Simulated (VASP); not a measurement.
From VASP inputs to the unnamed code: BeSnP2 (strained II-IV-V2 ordering on zincblende lattice)

INCAR

```
LCHARG = .FALSE.
NSW = 0
LWAVE = .FALSE.
SIGMA = 0.02
PREC = Accurate
ISMEAR = -1
NBANDS = 21
LASPH = .TRUE.
GGA = PE
NELM = 120
LREAL = .FALSE.
ENCUT = 520
ISIF = 2
EDIFF = 1E-7
IBRION = -1
```

KPOINTS

```
KPOINTS created by Atomic Simulation Environment
0
Gamma
8 8 8
0 0 0
```

KPOINTS_OPT

```
special points
9
Reciprocal
0.0000000000 0.0000000000 0.0000000000 1
-0.5000000000 -0.5000000000 -0.5000000000 1
-0.5000000000 -0.1872765085 -0.8127234915 1
-0.1872765085 0.1872765085 -0.5000000000 1
0.0000000000 0.0000000000 -0.5000000000 1
0.0000000000 0.3436382543 -0.3436382543 1
-0.3436382543 0.0000000000 -0.6563617457 1
-0.5000000000 0.0000000000 -0.5000000000 1
0.0000000000 0.5000000000 0.5000000000 1
```

POSCAR

```
Be Sn P
 1.0000000000000000
     1.8420989152806244    1.0635363046111868    6.4112875820999999
    -1.8420989152806244    1.0635363046111868    6.4112875820999999
     0.0000000000000000   -2.1270726092223726    6.4112875820999999
 Be  Sn  P
   1   1   2
Cartesian
  1.8420989152806244  1.0635363046111868  6.5435916667462788
 -0.0000000000000000  0.0000000000000003  9.4377861198778454
  0.0000000000000000  0.0000000000000002  6.9796299700870872
  0.0000000000000001  0.0000000000000008 17.1095396314137886
```

VASP ran with the recommended PBE PAW datasets (26 valence electrons in the cell).

Task: Write an unnamed-code input for this cell and level of theory.

Result: 

```yaml
crystal:
  lattice:
    - [1.8420989153, 1.0635363046, 6.4112875821]
    - [-1.8420989153, 1.0635363046, 6.4112875821]
    - [0.0, -2.1270726092, 6.4112875821]
  atoms:
    - { symbol: Be, position: [1.0068787059, 0.0068787059, 0.0068787059] }
    - { symbol: Sn, position: [0.4906859451, 0.4906859451, 0.4906859451] }
    - { symbol: P, position: [0.3628823842, 0.3628823842, 0.3628823842] }
    - { symbol: P, position: [0.8895529648, 0.8895529648, 0.8895529648] }
kpoints:
  mp_grid: { grid: [8, 8, 8] }
  band_path:
    path:
      - [0.0, 0.0, 0.0]
      - [-0.5, -0.5, -0.5]
      - [-0.5, -0.1872765085, -0.8127234915]
      - [-0.1872765085, 0.1872765085, -0.5]
      - [0.0, 0.0, -0.5]
      - [0.0, 0.3436382543, -0.3436382543]
      - [-0.3436382543, 0.0, -0.6563617457]
      - [-0.5, 0.0, -0.5]
      - [0.0, 0.5, 0.5]
    npoints: 1
hamiltonian:
  xc: pbe
scf:
  occupations: { method: fermi_dirac, width: 0.02 }
  n_extra_bands: 5
output:
  forces: true
  stress: true
  eigenvalues: true
  write_density: true
  write_potential: true
  elf: true
  volumetric_format: npy
```

Other inputs would serve too.

```csv
,VASP,unnamed code
gap between bands v and c,0.18 eV,0.18 eV
least direct gap,0.88 eV,0.87 eV
pressure,6.5 GPa,6.6 GPa
largest force,0.32 eV/Å,0.35 eV/Å
```

Datasets and cutoffs are each program's own. VASP's cell holds 26 valence electrons and the unnamed code's 26. The unnamed code's stress includes a Pulay correction; VASP's doesn't.

Time and hardware: the PBE single point behind this (4 atoms in its input) took 5.2 min of wall time on one MPI rank of Intel Xeon Platinum 8488C. Command: `mpirun -np 1 vasp_std`. The host was shared with other jobs.
